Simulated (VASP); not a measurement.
## Al2Pt: molecular dynamics

Aim: follow Al2Pt in time and read averages from the run. The start is a cell from a database of measured crystal structures.

Calculated with VASP 6.6.1; LDA; plane waves and PAW (Pt, Al).

The database entry behind the starting cell differs from later determinations by our own check (0.1 to 0.3 % short, probably kX units), so it need not match the best structure at ambient conditions.

### Step 1. Set-up

The structure is cubic, space group Fm-3m (No. 225). The conventional cell has a = 5.910 Å, b = 5.910 Å, c = 5.910 Å, α = 90.00°, β = 90.00°, γ = 90.00°. Nearest to Pt lie 8 Al at 2.56 Å. Nearest to Al lie 4 Pt at 2.56 Å. Farther neighbours are not listed.

Coordinates:

```cif
data_structure
_symmetry_space_group_name_H-M 'P 1'
_symmetry_Int_Tables_number 1
_cell_length_a 4.1790
_cell_length_b 4.1790
_cell_length_c 4.1790
_cell_angle_alpha 60.000
_cell_angle_beta 60.000
_cell_angle_gamma 60.000
_cell_volume 51.61
loop_
_atom_site_label
_atom_site_type_symbol
_atom_site_fract_x
_atom_site_fract_y
_atom_site_fract_z
_atom_site_occupancy
Pt1 Pt 0.00000 0.00000 0.00000 1
Al2 Al 0.75000 0.75000 0.75000 1
Al3 Al 0.25000 0.25000 0.25000 1
```

### Step 2. Relax the host

First cell and atoms are relaxed at a raised cutoff, so that later runs start from this functional's own cell.

Contents of INCAR:

```
SYSTEM = Al2Pt
PREC = Accurate
ENCUT = 350
EDIFF = 1E-06
NELM = 120
ISMEAR = 1
SIGMA = 0.15
LREAL = .FALSE.
ALGO = Normal
GGA = CA
NBANDS = 14
LASPH = .TRUE.
LORBIT = 11
LWAVE = .FALSE.
LCHARG = .FALSE.
KPAR = 4
IBRION = 2
NSW = 40
ISIF = 3
EDIFFG = -0.02
POTIM = 0.4
```

Contents of POSCAR:

```
Al2Pt
1.0
    0.0000000000      2.9550000000      2.9550000000
    2.9550000000      0.0000000000      2.9550000000
    2.9550000000      2.9550000000      0.0000000000
Pt Al
1 2
Direct
    0.0000000000      0.0000000000      0.0000000000
    0.7500000000      0.7500000000      0.7500000000
    0.2500000000      0.2500000000      0.2500000000
```

Contents of KPOINTS:

```
Automatic mesh
0
Gamma
7 7 7
0 0 0
```

PAW data sets: Pt and Al (LDA family, release 64).

On the command line:

```bash
> mpirun -np 4 vasp_std
```

What it wrote:

```text
[banner, memory and clock lines left out]
running    4 mpi-ranks, on    1 nodes
 distrk:  each k-point on    1 cores,    4 groups
 distr:  one band on    1 cores,    1 groups

 POSCAR found type information on POSCAR PtAl
 POSCAR found :  2 types and       3 ions
 LDA part: xc-table for (Slater(with rela. corr.)+CA(PZ))
 , standard interpolation
 POSCAR, INCAR and KPOINTS ok, starting setup
 FFT: planning ... GRIDC
 FFT: planning ... GRID_SOFT
 FFT: planning ... GRID
 WAVECAR not read
 entering main loop
       N       E                     dE             d eps       ncg     rms          rms(c)
DAV:   1     0.337572365128E+02    0.33757E+02   -0.52135E+03   584   0.691E+02
DAV:   2    -0.180848047296E+02   -0.51842E+02   -0.46398E+02   658   0.144E+02
DAV:   3    -0.192126582051E+02   -0.11279E+01   -0.11205E+01   736   0.210E+01
DAV:   4    -0.192201672466E+02   -0.75090E-02   -0.75084E-02   650   0.208E+00
DAV:   5    -0.192202693323E+02   -0.10209E-03   -0.10208E-03   716   0.242E-01    0.861E+00
DAV:   6    -0.187137947279E+02    0.50647E+00   -0.19868E+00   632   0.131E+01    0.220E+00
DAV:   7    -0.186140535950E+02    0.99741E-01   -0.15575E-01   614   0.368E+00    0.164E+00
DAV:   8    -0.185728600188E+02    0.41194E-01   -0.38696E-02   676   0.159E+00    0.262E-01
DAV:   9    -0.185726199594E+02    0.24006E-03   -0.15529E-03   704   0.324E-01    0.166E-01
DAV:  10    -0.185726235004E+02   -0.35409E-05   -0.16968E-04   704   0.111E-01    0.186E-02
DAV:  11    -0.185726190246E+02    0.44758E-05   -0.15257E-05   680   0.376E-02    0.781E-03
DAV:  12    -0.185726190965E+02   -0.71894E-07   -0.71751E-07   442   0.598E-03
   1 F= -.18572619E+02 E0= -.18571568E+02  d E =-.185726E+02
 curvature:   0.00 expect dE= 0.000E+00 dE for cont linesearch  0.000E+00
 trial: gam= 0.00000 g(F)=  0.166E-48 g(S)=  0.562E-01 ort = 0.000E+00 (trialstep = 0.100E+01)
 search vector abs. value=  0.562E-01
 bond charge predicted
       N       E                     dE             d eps       ncg     rms          rms(c)
DAV:   1    -0.189278660525E+02   -0.35525E+00   -0.45397E+00   614   0.202E+01    0.408E+00
DAV:   2    -0.186053208078E+02    0.32255E+00   -0.15333E+00   620   0.120E+01    0.110E+00
DAV:   3    -0.185828211045E+02    0.22500E-01   -0.73646E-02   620   0.269E+00    0.325E-01
DAV:   4    -0.185802132007E+02    0.26079E-02   -0.78837E-03   620   0.474E-01    0.988E-02
DAV:   5    -0.185801550350E+02    0.58166E-04   -0.91027E-04   680   0.292E-01    0.669E-02
DAV:   6    -0.185801892547E+02   -0.34220E-04   -0.16999E-04   608   0.102E-01    0.120E-02
DAV:   7    -0.185801876940E+02    0.15607E-05   -0.88032E-06   638   0.286E-02    0.201E-03
DAV:   8    -0.185801877785E+02   -0.84507E-07   -0.36218E-07   334   0.427E-03
   2 F= -.18580188E+02 E0= -.18578789E+02  d E =-.756868E-02
 trial-energy change:   -0.007569  1 .order   -0.006313   -0.056158    0.043531
 step:   0.5817(harm=  0.5633)  dis= 0.00000  next Energy=   -18.589200 (dE=-0.166E-01)
 bond charge predicted
       N       E                     dE             d eps       ncg     rms          rms(c)
DAV:   1    -0.186492225292E+02   -0.69035E-01   -0.79625E-01   608   0.845E+00    0.151E+00
DAV:   2    -0.185928264125E+02    0.56396E-01   -0.25528E-01   620   0.503E+00    0.400E-01
DAV:   3    -0.185897288906E+02    0.30975E-02   -0.10437E-02   608   0.994E-01    0.154E-01
DAV:   4    -0.185892845142E+02    0.44438E-03   -0.12643E-03   602   0.182E-01    0.456E-02
DAV:   5    -0.185892844246E+02    0.89573E-07   -0.13711E-04   668   0.111E-01    0.294E-02
DAV:   6    -0.185892848896E+02   -0.46499E-06   -0.23228E-05   614   0.404E-02    0.521E-03
DAV:   7    -0.185892851270E+02   -0.23737E-06   -0.46928E-07   340   0.456E-03
   3 F= -.18589285E+02 E0= -.18588015E+02  d E =-.166660E-01
 curvature:  -0.28 expect dE=-0.125E-06 dE for cont linesearch -0.125E-06
 trial: gam=-0.00280 g(F)=  0.178E-46 g(S)=  0.443E-06 ort = 0.158E-03 (trialstep = 0.916E+00)
 search vector abs. value=  0.103E-09
 reached required accuracy - stopping structural energy minimisation
```

The job ended after 12 s (4 MPI ranks of AMD EPYC 7571, shared host; peak memory 0.48 GiB; 47 s of CPU time).

Lines that name or quote the potential files are left out of all logs, and their timing lines are given in words.

From OUTCAR (step 2):

```text
ion  position               nearest neighbor table
   1  0.000  0.000  0.000-   2 2.56   2 2.56   2 2.56   2 2.56   3 2.56   3 2.56   3 2.56   3 2.56

  LATTYP: Found a face centered cubic cell.
 ALAT       =     5.9100000000

 Subroutine GETGRP returns: Found 48 space group operations
 (whereof 48 operations were pure point group operations)

The static configuration has the point symmetry O_h .

 Found     20 irreducible k-points:

   k-points           NKPTS =     20   k-points in BZ     NKDIM =     20   number of bands    NBANDS=     14

   dimension x,y,z NGX =    28 NGY =   28 NGZ =   28
   dimension x,y,z NGXF=    56 NGYF=   56 NGZF=   56

   ENCUT  =  350.0 eV  25.72 Ry    5.07 a.u.   6.37  6.37  6.37*2*pi/ulx,y,z

   NELECT =      16.0000    total number of electrons

 k-points in reciprocal lattice and weights: Automatic mesh
   0.00000000  0.00000000  0.00000000       0.003
   0.14285714  0.00000000  0.00000000       0.023
   0.28571429  0.00000000  0.00000000       0.023
   0.42857143  0.00000000  0.00000000       0.023
   0.14285714  0.14285714  0.00000000       0.017
   0.28571429  0.14285714  0.00000000       0.070
   0.42857143  0.14285714  0.00000000       0.070
  -0.42857143  0.14285714  0.00000000       0.070
  -0.28571429  0.14285714  0.00000000       0.070
[...]
-0.42857143  0.42857143  0.14285714       0.070
  -0.28571429  0.42857143  0.14285714       0.070

 average (electrostatic) potential at core
       1 -66.5887       2 -70.2826       3 -70.2826

 E-fermi :   8.0195

 k-point     1 :       0.0000    0.0000    0.0000
  band No.  band energies     occupation
    ...
      2       2.8087      2.00000
      3       2.8087      2.00000
      4       2.8087      2.00000
      5       4.1988      2.00000
      6       4.1988      2.00000
      7      11.0659      0.00000
      8      11.8831      0.00000
      9      11.8831      0.00000
     10      11.8831      0.00000
     11      13.5887      0.00000
    ...

 k-point     2 :       0.1429    0.0000    0.0000
  band No.  band energies     occupation
    ...
      2       2.6511      2.00000
      3       2.9000      2.00000
      4       2.9000      2.00000
      5       4.1712      2.00000
      6       4.1712      2.00000
      7       9.3249     -0.00000
      8      11.2122      0.00000
      9      11.2122      0.00000
     10      11.4638      0.00000
     11      13.9095      0.00000
    ...

 k-point     3 :       0.2857    0.0000    0.0000
  band No.  band energies     occupation
    ...
      3       3.0666      2.00000
      4       3.0666      2.00000
      5       4.2071      2.00000
      6       4.2071      2.00000
      7       6.4667      2.00000
      8      10.0563     -0.00000
      9      10.0563     -0.00000
     10      11.8998      0.00000
     11      13.4753      0.00000
     12      13.5162      0.00000
    ...

  Total       -0.0033873     -0.0033873     -0.0033873     -0.0000000      0.0000000     -0.0000000
  in kB       -0.1080629     -0.1080629     -0.1080629     -0.0000000      0.0000000     -0.0000000
  external PRESSURE =      -0.1080629 kB  Pullay stress =       0.0000000 kB

  energy-cutoff  :      350.00
  volume of cell :       50.22
      direct lattice vectors                 reciprocal lattice vectors
     0.000000000  2.928324512  2.928324512    -0.170746103  0.170746103  0.170746103
     2.928324512  0.000000000  2.928324512     0.170746103 -0.170746103  0.170746103
     2.928324512  2.928324512 -0.000000000     0.170746103  0.170746103 -0.170746103

 POSITION                                       TOTAL-FORCE (eV/Angst)
 -----------------------------------------------------------------------------------
      0.00000      0.00000      0.00000         0.000000      0.000000      0.000000
      4.39249      4.39249      4.39249         0.000000      0.000000      0.000000
      1.46416      1.46416      1.46416        -0.000000     -0.000000     -0.000000
 -----------------------------------------------------------------------------------
    total drift:                               -0.000000     -0.000000      0.000000

  FREE ENERGIE OF THE ION-ELECTRON SYSTEM (eV)
  ---------------------------------------------------
  free  energy   TOTEN  =       -18.5892851270 eV

  energy  without entropy=      -18.5854753135  energy(sigma->0) =      -18.58801519

 reached required accuracy - stopping structural energy minimisation

 total charge
# of ion       s       p       d       tot
------------------------------------------
    1        0.854   0.748   8.191   9.793
    2        0.411   0.381   0.000   0.792
    3        0.411   0.381   0.000   0.792
--------------------------------------------------
tot          1.676   1.510   8.191  11.377

[... 3 further parts left out ...]
```

CONTCAR:

```
Al2Pt
   1.00000000000000
     0.0000000000000000    2.9283245122769075    2.9283245122769075
     2.9283245122769075    0.0000000000000000    2.9283245122769075
     2.9283245122769075    2.9283245122769075   -0.0000000000000000
  Pt              Al
     1     2
Direct
     0.0000000000000000    0.0000000000000000    0.0000000000000000
     0.7500000000000000    0.7500000000000000    0.7500000000000000
     0.2500000000000000    0.2500000000000000    0.2500000000000000
```

The k-mesh is coarse for a metal. The run keeps the 48 symmetry operations of its start, so it cannot find a distortion of lower symmetry.

Step by step:

```
step  energy less that of the first step (eV)  largest force (eV/Å)  pressure (GPa)  volume (Å³)
   1                                   0.0000                0.0000           -3.75        51.61
   2                                  -0.0076                0.0000            3.04        49.24
   3                                  -0.0167                0.0000           -0.01        50.22
```

```
conventional cell, symmetrised  before  after  change
                         a (Å)   5.910  5.857  -0.9 %
                         b (Å)   5.910  5.857  -0.9 %
                         c (Å)   5.910  5.857  -0.9 %
              volume (Å³/atom)   17.20  16.74  -2.7 %
```

The relaxed structure:

```cif
data_structure
_symmetry_space_group_name_H-M 'P 1'
_symmetry_Int_Tables_number 1
_cell_length_a 4.1413
_cell_length_b 4.1413
_cell_length_c 4.1413
_cell_angle_alpha 60.000
_cell_angle_beta 60.000
_cell_angle_gamma 60.000
_cell_volume 50.22
loop_
_atom_site_label
_atom_site_type_symbol
_atom_site_fract_x
_atom_site_fract_y
_atom_site_fract_z
_atom_site_occupancy
Pt1 Pt 0.00000 0.00000 0.00000 1
Al2 Al 0.75000 0.75000 0.75000 1
Al3 Al 0.25000 0.25000 0.25000 1
```

Numbers from this step:

```
electronic cycles                               : 27
electrons                                       : 16
free energy (TOTEN)                             : -18.59 eV
energy at zero smearing                         : -18.59 eV
Fermi energy                                    : 8.020 eV
labelled metallic, from the levels on this mesh : yes
```

The run ended after 3 ionic steps, 0.017 eV below its first step, once forces and stress met EDIFFG = -0.02.

[end of part 1 of 3]

[Lines on the potential files, build, host, timing and source positions are cut from VASP's logs without a mark.]

[Logs are printed without paths, hosts, clocks, repeated set-up lines and the standing remarks that a program may print on its own settings, such as how far it seeks lower states.]

[Hosts, paths, dates, database ids (printed as entryN), source tags and the programs' standing remarks are cut or masked in the printed files.]

[Runs that stopped without an error message from VASP are left out.]
